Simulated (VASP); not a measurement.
Computed with PBE GGA, VASP's PBE PAW potentials (set 64) (plane waves; VASP 6.6.1).

VASP input:

**POSCAR**
```
BAs
1
    0.0000000000     2.4082175096     2.4563818598
    2.4563818598     0.0000000000     2.4563818598
    2.4563818598     2.4082175096     0.0000000000
B As
1 1
Direct
  0.0000000000   0.0000000000   0.0000000000
  0.2500000000   0.2500000000   0.2500000000
```

### KPOINTS
```
kpoints
0
gamma
 10 10 10
```

INCAR:
```
SYSTEM = BAs
PREC = Accurate; ENCUT = 600; LREAL = F
LASPH = T
EDIFF = 1E-7; NELM = 100; ALGO = Normal
LMAXMIX = 4
ISMEAR = 0; SIGMA = 0.05
GGA = PE
ISIF = 2
LWAVE = F; LCHARG = F
```

POTCAR, in this order: B As (PBE.64 set). Program: vasp_std.

What VASP printed:

OSZICAR:
```
       N       E                     dE             d eps       ncg     rms          rms(c)
DAV:   1     0.159445607794E+02    0.15945E+02   -0.41565E+03  1632   0.979E+02
DAV:   2    -0.115209833407E+02   -0.27466E+02   -0.26741E+02  2480   0.113E+02
DAV:   3    -0.119137380929E+02   -0.39275E+00   -0.39275E+00  1776   0.183E+01
DAV:   4    -0.119144406336E+02   -0.70254E-03   -0.70254E-03  2520   0.843E-01
DAV:   5    -0.119144409244E+02   -0.29078E-06   -0.29112E-06  1760   0.125E-02    0.450E+00
DAV:   6    -0.114428409729E+02    0.47160E+00   -0.16143E+00  1688   0.636E+00    0.224E+00
DAV:   7    -0.113981256206E+02    0.44715E-01   -0.15773E-01  2336   0.245E+00    0.911E-01
DAV:   8    -0.113921539919E+02    0.59716E-02   -0.20445E-02  1736   0.996E-01    0.105E-01
DAV:   9    -0.113924588041E+02   -0.30481E-03   -0.63611E-04  2080   0.195E-01    0.577E-02
DAV:  10    -0.113926475792E+02   -0.18878E-03   -0.30286E-04  1880   0.127E-01    0.155E-02
DAV:  11    -0.113926536624E+02   -0.60832E-05   -0.12957E-05  2560   0.274E-02    0.118E-02
DAV:  12    -0.113926534959E+02    0.16652E-06   -0.25639E-06  1680   0.114E-02    0.197E-03
DAV:  13    -0.113926535146E+02   -0.18694E-07   -0.72719E-08  1528   0.224E-03
   1 F= -.11392654E+02 E0= -.11392654E+02  d E =-.508403E-15
```

File OUTCAR:
```
------------------------ aborting loop because EDIFF is reached ----------------------------------------
  FORCE on cell =-STRESS in cart. coord.  units (eV):
  Direction    XX          YY          ZZ          XY          YZ          ZX
  --------------------------------------------------------------------------------------
  Total       -1.0993054     -0.4215207     -1.0993054      0.0000000      0.0000000      0.0000000
  in kB      -60.6054214    -23.2387124    -60.6054214      0.0000000      0.0000000      0.0000000
  external PRESSURE =     -48.1498518 kB  Pullay stress =       0.0000000 kB
  volume of cell :       29.06
      direct lattice vectors                 reciprocal lattice vectors
     0.000000000  2.408217510  2.456381860    -0.203551414  0.207622442  0.203551414
     2.456381860  0.000000000  2.456381860     0.203551414 -0.207622442  0.203551414
     2.456381860  2.408217510  0.000000000     0.203551414  0.207622442 -0.203551414
  FREE ENERGIE OF THE ION-ELECTRON SYSTEM (eV)
  ---------------------------------------------------
  free  energy   TOTEN  =       -11.3926535146 eV

  energy  without entropy=      -11.3926535146  energy(sigma->0) =      -11.39265351
```
(Selected blocks of OUTCAR.)

The compound is BAs in the zinc blende structure. This cell was strained or had an atom moved on purpose.
